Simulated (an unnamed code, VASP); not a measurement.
# TiCl2 (2H-TiCl2, 2 layers, AA) in two plane-wave programs, part 2 of 2

Wanted: the spread between two codes on one cell, functional and k mesh. Of the first pair: The structure shown is the start of the unnamed-code relaxation below; VASP solves that cell, so the two are compared at the walk's first step.

VASP 6.6.1 and the unnamed code.

So far: The structure; the unnamed code: relaxation, PBE with D3(BJ); VASP: single point, PBE with D3(BJ), start cell, pair 1.

### 3. VASP: single point, PBE with D3(BJ), start cell, pair 1 (continued)

Level of this step: PBE with D3(BJ), no spin polarisation; plane waves and PAW (Cl, Ti_sv) (VASP).

Numbers of over 12 decimals in the logs are rounded to 6 here.

Parts of OUTCAR (step 3):

```text
ion  position               nearest neighbor table
   1  0.333  0.667  0.403-   5 2.56   5 2.56   5 2.56
   2  0.333  0.667  0.469-   5 2.56   5 2.56   5 2.56
   3  0.333  0.667  0.531-   6 2.56   6 2.56   6 2.56
   4  0.333  0.667  0.597-   6 2.56   6 2.56   6 2.56
   5  0.000  0.000  0.436-   2 2.56   1 2.56   2 2.56   1 2.56   2 2.56   1 2.56
   6  0.000  0.000  0.564-   4 2.56   4 2.56   4 2.56   3 2.56   3 2.56   3 2.56

  LATTYP: Found a hexagonal cell.
 ALAT       =     3.3765600000
 C/A-ratio  =    14.9374289217

 Subroutine GETGRP returns: Found 12 space group operations
 (whereof 12 operations were pure point group operations)

The static configuration has the point symmetry D_3h.

 Found     12 irreducible k-points:

   k-points           NKPTS =     12   k-points in BZ     NKDIM =     12   number of bands    NBANDS=     32

   dimension x,y,z NGX =    24 NGY =   24 NGZ =  336
   dimension x,y,z NGXF=    48 NGYF=   48 NGZF=  672

   ENCUT  =  400.0 eV  29.40 Ry    5.42 a.u.   5.51  5.51 82.25*2*pi/ulx,y,z

   NELECT =      52.0000    total number of electrons

 k-points in reciprocal lattice and weights: Automatic mesh
   0.00000000  0.00000000  0.00000000       0.012
   0.11111111  0.00000000  0.00000000       0.074
   0.22222222  0.00000000  0.00000000       0.074
   0.33333333  0.00000000  0.00000000       0.074
   0.44444444  0.00000000  0.00000000       0.074
   0.11111111  0.11111111  0.00000000       0.074
   0.22222222  0.11111111  0.00000000       0.148
   0.33333333  0.11111111  0.00000000       0.148
   0.44444444  0.11111111  0.00000000       0.074
   0.22222222  0.22222222  0.00000000       0.074
   0.33333333  0.22222222  0.00000000       0.148
   0.33333333  0.33333333  0.00000000       0.025

 dipolmoment           0.000000      0.000000      0.000008 electrons x Angstroem

 average (electrostatic) potential at core
       1 -99.1239       2 -99.1396       3 -99.1395       4 -99.1237       5 -83.8172
       6 -83.8170

 E-fermi :  -1.6865

 k-point     1 :       0.0000    0.0000    0.0000
  band No.  band energies     occupation
    ...
     22      -5.5733      2.00000
     23      -5.5122      2.00000
     24      -5.5122      2.00000
     25      -2.3217      1.99999
     26      -2.0956      1.99944
     27      -1.2244      0.00019
     28      -1.2244      0.00019
     29      -1.1853      0.00009
     30      -1.1853      0.00009
     31      -0.8974      0.00000
    ...

 k-point     2 :       0.1111    0.0000    0.0000
  band No.  band energies     occupation
    ...
     22      -5.7981      2.00000
     23      -5.7002      2.00000
     24      -5.6427      2.00000
     25      -2.3426      2.00000
     26      -2.1805      1.99990
     27      -1.2753      0.00054
     28      -1.1740      0.00007
     29      -1.1704      0.00007
     30      -1.1372      0.00003
     31      -0.9111      0.00000
    ...

 k-point     3 :       0.2222    0.0000    0.0000
  band No.  band energies     occupation
    ...
     22      -5.9489      2.00000
     23      -5.9321      2.00000
     24      -5.8894      2.00000
     25      -2.4923      2.00000
     26      -2.4166      2.00000
     27      -1.2061      0.00013
     28      -1.0408      0.00000
     29      -1.0025      0.00000
     30      -0.9730      0.00000
     31      -0.8098      0.00000
    ...

 Edisp (eV)   -1.53414

  Total      -6.37816    -6.37816    -5.53275     0.00000     0.00000     0.00000
  in kB     -20.51994   -20.51995   -17.80006     0.00000     0.00000     0.00000
  external pressure =      -19.61 kB  Pullay stress =        0.00 kB

  energy-cutoff  :      400.00
  volume of cell :      498.00
      direct lattice vectors                 reciprocal lattice vectors
     3.376560000  0.000000000  0.000000000     0.296159405  0.170987697  0.000000000
    -1.688280000  2.924187000  0.000000000     0.000000000  0.341975394  0.000000000
     0.000000000  0.000000000 50.437125000     0.000000000  0.000000000  0.019826665

 POSITION                                       TOTAL-FORCE (eV/Angst)
 -----------------------------------------------------------------------------------
     -0.00000      1.94946     20.35000         0.000000      0.000000      0.939778
     -0.00000      1.94946     23.66856        -0.000000      0.000000     -1.250260
     -0.00000      1.94946     26.76856        -0.000000      0.000000      1.250260
     -0.00000      1.94946     30.08713         0.000000      0.000000     -0.939778
      0.00000      0.00000     22.00928        -0.000000     -0.000000      0.015040
      0.00000      0.00000     28.42784         0.000000     -0.000000     -0.015040
 -----------------------------------------------------------------------------------
    total drift:                                0.000001      0.000004      0.001449

  FREE ENERGIE OF THE ION-ELECTRON SYSTEM (eV)
  ---------------------------------------------------
  free  energy   TOTEN  =       -33.2709199762 eV

  energy  without entropy=      -33.2707679781  energy(sigma->0) =      -33.27084398

 vacuum level on the upper side and lower side of the slab         2.496         2.495

 total charge
# of ion       s       p       d       tot
------------------------------------------
    1        1.602   3.504   0.000   5.106
    2        1.604   3.506   0.000   5.110
    3        1.604   3.506   0.000   5.110
    4        1.602   3.504   0.000   5.106
    5        2.116   6.078   1.880  10.074
    6        2.116   6.078   1.880  10.074
--------------------------------------------------
tot         10.642  26.177   3.760  40.580

[... 3 further parts left out ...]
```

This run has no spin polarisation, so a moment on Ti, if there is one, isn't seen.

### 4. Comparison

Known differences besides the potentials themselves: the unnamed code cuts the interaction across the vacuum, VASP repeats the sheet with a dipole correction (LDIPOL); the cutoff is 420 eV in the unnamed code and 400 eV in VASP. Total energies have different zeros and are not compared.

Forces (eV/Å; atoms numbered as in POSCAR):

| atom | unnamed code x, y, z | VASP x, y, z |
| --- | --- | --- |
| Cl1 | 0.000, 0.000, 0.957 | 0.000, 0.000, 0.940 |
| Cl2 | 0.000, 0.000, -1.267 | 0.000, 0.000, -1.250 |
| Cl3 | 0.000, 0.000, 1.267 | 0.000, 0.000, 1.250 |
| Cl4 | 0.000, 0.000, -0.957 | 0.000, 0.000, -0.940 |
| Ti5 | 0.000, 0.000, 0.014 | 0.000, 0.000, 0.015 |
| Ti6 | 0.000, 0.000, -0.014 | 0.000, 0.000, -0.015 |

The forces differ by 7.9 meV/Å r.m.s., which is 1.5 % of the r.m.s. force of 0.521 eV/Å (both taken over all components). Where the cell holds vacuum, a pressure given here is an average over it and none of the material.

### 5. The unnamed code: relaxation, PBE with D3(BJ)

This run makes the geometry at which the two programs are then compared.

The structure compared here is the end of the unnamed-code relaxation.

This is the run of step 2 again, met here at its other cell.

### 6. VASP: single point, PBE with D3(BJ), relaxed cell, pair 2

The same cell, functional, mesh and smearing now go to VASP, with its own data sets.

INCAR

```
SYSTEM = TiCl2
PREC = Accurate
ENCUT = 400
EDIFF = 1E-06
NELM = 120
ISMEAR = -1
SIGMA = 0.05
LREAL = .FALSE.
ALGO = Normal
GGA = PE
IVDW = 12
NBANDS = 32
LASPH = .TRUE.
LORBIT = 11
LWAVE = .FALSE.
LCHARG = .FALSE.
ISIF = 2
LDIPOL = .TRUE.
IDIPOL = 3
DIPOL = 0.5 0.5 0.5
LVHAR = .TRUE.
GGA_COMPAT = .FALSE.
EFERMI = MIDGAP
NELMDL = -8
KPAR = 2
```

POSCAR

```
TiCl2
1.0
    3.2354216599      0.0000000000      0.0000000000
   -1.6177108299      2.8019573494      0.0000000000
    0.0000000000      0.0000000000     50.4371249044
Cl Ti
4 2
Direct
    0.3333333333      0.6666666667      0.4026419387
    0.3333333333      0.6666666667      0.4654783996
    0.3333333333      0.6666666667      0.5345216004
    0.3333333333      0.6666666667      0.5973580613
    0.0000000000      0.0000000000      0.4340952077
    0.0000000000      0.0000000000      0.5659047923
```

KPOINTS

```
Automatic mesh
0
Gamma
9 9 1
0 0 0
```

The projector-augmented-wave data sets are Cl and Ti_sv (PBE family, release 64).

On the command line:

```console
mpirun -np 2 vasp_std
```

What it wrote:

```text
[banner, memory and clock lines left out]
running    2 mpi-ranks, on    1 nodes
[...]
LDA part: xc-table for (Slater+PW92), standard interpolation
 [... a notice as in an earlier step ...]

 POSCAR, INCAR and KPOINTS ok, starting setup
[...]
entering main loop
       N       E                     dE             d eps       ncg     rms          rms(c)
DAV:   1     0.506874440855E+03    0.50687E+03   -0.20837E+04   960   0.108E+03
DAV:   2     0.467814736295E+02   -0.46009E+03   -0.45361E+03  1064   0.318E+02
DAV:   3    -0.286611568373E+02   -0.75443E+02   -0.75023E+02  1152   0.127E+02
DAV:   4    -0.344312437497E+02   -0.57701E+01   -0.57664E+01  1160   0.345E+01
[...]
DAV:  25    -0.320789965153E+02   -0.99137E-05   -0.53713E-07   600   0.312E-03    0.172E-03
DAV:  26    -0.320790028345E+02   -0.63192E-05   -0.32478E-07   592   0.264E-03    0.404E-04
DAV:  27    -0.320790036631E+02   -0.82860E-06   -0.72556E-08   520   0.113E-03
   1 F= -.33740517E+02 E0= -.33740501E+02  d E =-.314908E-04
```

From OUTCAR (step 6):

```text
 Edisp (eV)   -1.66151

  Total      -0.08631    -0.08631    -0.00963    -0.00000     0.00000    -0.00000
  in kB      -0.30242    -0.30242    -0.03373    -0.00000     0.00000    -0.00000
  external pressure =       -0.21 kB  Pullay stress =        0.00 kB

 POSITION                                       TOTAL-FORCE (eV/Angst)
 -----------------------------------------------------------------------------------
     -0.00000      1.86797     20.30810        -0.000000      0.000000     -0.029316
     -0.00000      1.86797     23.47739         0.000000     -0.000000      0.027641
     -0.00000      1.86797     26.95973         0.000000     -0.000000     -0.027641
     -0.00000      1.86797     30.12902        -0.000000     -0.000000      0.029316
      0.00000      0.00000     21.89451         0.000000     -0.000000     -0.001043
      0.00000      0.00000     28.54261         0.000000     -0.000000      0.001043
 -----------------------------------------------------------------------------------
    total drift:                                0.000000     -0.000000     -0.000000

  FREE ENERGIE OF THE ION-ELECTRON SYSTEM (eV)
  ---------------------------------------------------
  free  energy   TOTEN  =       -33.7405171946 eV

  energy  without entropy=      -33.7404857038  energy(sigma->0) =      -33.74050145

[... 1 part as in an earlier step ...]

[... 2 further parts left out ...]
[key lines of the parts left out:]
E-fermi :  -1.1317
```

### 7. Comparison

The two programs side by side:

| quantity | unnamed code | VASP | difference |
| --- | --- | --- | --- |
| gap on the k mesh (eV) | 0.842 | 0.842 | 0.000 |

The largest component of a force difference here is 27 meV/Å. A gap on the mesh is an upper bound, since the band edges may lie between its points. Where the cell holds vacuum, a pressure given here is an average over it and none of the material.

### 8. Outcome

| Quantity | Value |
| --- | --- |
| r.m.s. force difference (single point, PBE with D3(BJ), start cell, pair 1) | 1.5 % of the r.m.s. force |
| r.m.s. force difference (single point, PBE with D3(BJ), relaxed cell, pair 2) | 13 meV/Å |

**Reading.** The r.m.s. force difference is 13 meV/Å (single point, PBE with D3(BJ), relaxed cell, pair 2), beyond the 12 meV/Å picked in this series as the mark of a large difference. What causes the difference of the single point, PBE with D3(BJ), relaxed cell, pair 2 pair stays open here. Such differences can come from data sets, numerical settings and the points named under the comparisons, not from the functional's error against experiment.

[Lines on the potential files, build, host, timing and source positions are cut from VASP's logs without a mark.]

[Logs are printed without paths, hosts, clocks, repeated set-up lines and the standing remarks that a program may print on its own settings, such as how far it seeks lower states.]

[Hosts, paths, dates, database ids (printed as entryN), source tags and the programs' standing remarks are cut or masked in the printed files.]

[VASP runs that did not converge can be left out without a line of their own.]
